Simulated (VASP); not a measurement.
A convergence study with VASP on CuAu (L1_0): a few settings are varied, all else stays as given below, so the limit is that of these other settings. The cell's lengths are 1 % over those of the tabulated start and one atom is moved, so it is off equilibrium.

```xyz
2
Lattice="2.8280 0.0000 0.0000 0.0000 2.8280 0.0000 0.0000 0.0000 3.7067" Properties=species:S:1:pos:R:3 pbc="T T T"
Cu     0.0000     0.0000     0.0000
Au     1.4746     1.4140     1.8533
```

The numbers are results of PBE GGA, VASP's PBE PAW potentials (set 64) (plane waves; VASP 6.6.1), not measurements. The last row used: ADDGRID = .TRUE., 500 eV cut-off, 14×14×11 Γ-centred mesh, first-order Methfessel-Paxton smearing of 0.10 eV, potentials Cu Au.

```json
[
 {"setting": "ADDGRID = unset, ENCUT = 200, PREC = Low", "E (eV/atom)": "-2.6394", "pressure (GPa)": "-129.83", "largest force (eV/Å)": "0.156", "plane waves": "213"},
 {"setting": "ADDGRID = unset, ENCUT = 200, PREC = Normal", "E (eV/atom)": "-2.6352", "pressure (GPa)": "-129.86", "largest force (eV/Å)": "0.155", "plane waves": "213"},
 {"setting": "ADDGRID = .TRUE., ENCUT = 200, PREC = Normal", "E (eV/atom)": "-2.6353", "pressure (GPa)": "-129.92", "largest force (eV/Å)": "0.155", "plane waves": "213"},
 {"setting": "ADDGRID = unset, ENCUT = 200, PREC = Accurate", "E (eV/atom)": "-2.6281", "pressure (GPa)": "-130.03", "largest force (eV/Å)": "0.152", "plane waves": "213"},
 {"setting": "ADDGRID = .TRUE., ENCUT = 200, PREC = Accurate", "E (eV/atom)": "(withheld)", "pressure (GPa)": "(withheld)", "largest force (eV/Å)": "0.152", "plane waves": "213"},
 {"setting": "ADDGRID = unset, ENCUT = 300, PREC = Low", "E (eV/atom)": "-3.5349", "pressure (GPa)": "0.59", "largest force (eV/Å)": "0.197", "plane waves": "364"},
 {"setting": "ADDGRID = unset, ENCUT = 300, PREC = Normal", "E (eV/atom)": "-3.5321", "pressure (GPa)": "0.59", "largest force (eV/Å)": "0.196", "plane waves": "364"},
 {"setting": "ADDGRID = .TRUE., ENCUT = 300, PREC = Normal", "E (eV/atom)": "-3.5321", "pressure (GPa)": "0.67", "largest force (eV/Å)": "0.196", "plane waves": "364"},
 {"setting": "ADDGRID = unset, ENCUT = 300, PREC = Accurate", "E (eV/atom)": "-3.5313", "pressure (GPa)": "0.60", "largest force (eV/Å)": "0.196", "plane waves": "364"},
 {"setting": "ADDGRID = .TRUE., ENCUT = 300, PREC = Accurate", "E (eV/atom)": "-3.5313", "pressure (GPa)": "0.59", "largest force (eV/Å)": "0.196", "plane waves": "364"},
 {"setting": "ADDGRID = unset, ENCUT = 400, PREC = Low", "E (eV/atom)": "-3.5311", "pressure (GPa)": "1.73", "largest force (eV/Å)": "0.196", "plane waves": "560"},
 {"setting": "ADDGRID = unset, ENCUT = 400, PREC = Normal", "E (eV/atom)": "(withheld)", "pressure (GPa)": "1.72", "largest force (eV/Å)": "0.195", "plane waves": "560"},
 {"setting": "ADDGRID = .TRUE., ENCUT = 400, PREC = Normal", "E (eV/atom)": "-3.5280", "pressure (GPa)": "1.73", "largest force (eV/Å)": "0.195", "plane waves": "560"},
 {"setting": "ADDGRID = unset, ENCUT = 400, PREC = Accurate", "E (eV/atom)": "-3.5279", "pressure (GPa)": "1.72", "largest force (eV/Å)": "0.195", "plane waves": "560"},
 {"setting": "ADDGRID = .TRUE., ENCUT = 400, PREC = Accurate", "E (eV/atom)": "-3.5279", "pressure (GPa)": "1.73", "largest force (eV/Å)": "0.195", "plane waves": "560"},
 {"setting": "ADDGRID = unset, ENCUT = 500, PREC = Low", "E (eV/atom)": "-3.5308", "pressure (GPa)": "1.98", "largest force (eV/Å)": "0.197", "plane waves": "773"},
 {"setting": "ADDGRID = unset, ENCUT = 500, PREC = Normal", "E (eV/atom)": "-3.5276", "pressure (GPa)": "1.99", "largest force (eV/Å)": "0.196", "plane waves": "773"},
 {"setting": "ADDGRID = .TRUE., ENCUT = 500, PREC = Normal", "E (eV/atom)": "-3.5276", "pressure (GPa)": "1.99", "largest force (eV/Å)": "0.196", "plane waves": "773"},
 {"setting": "ADDGRID = unset, ENCUT = 500, PREC = Accurate", "E (eV/atom)": "-3.5276", "pressure (GPa)": "1.99", "largest force (eV/Å)": "0.196", "plane waves": "773"},
 {"setting": "ADDGRID = .TRUE., ENCUT = 500, PREC = Accurate", "E (eV/atom)": "-3.5276", "pressure (GPa)": "1.99", "largest force (eV/Å)": "0.196", "plane waves": "773"}
]
```

Q: Complete the blanks.

A: 
- ADDGRID = unset, ENCUT = 400, PREC = Normal, E (eV/atom): -3.5281
- ADDGRID = .TRUE., ENCUT = 200, PREC = Accurate, E (eV/atom): -2.6280
- ADDGRID = .TRUE., ENCUT = 200, PREC = Accurate, pressure (GPa): -130.01

Left out are rungs that failed or repeat a setting and relaxations that didn't move; long series are thinned to 24 rows.

The compound is CuAu in the L1_0 structure. The cell was not relaxed at this level, it is distorted from the ideal structure.
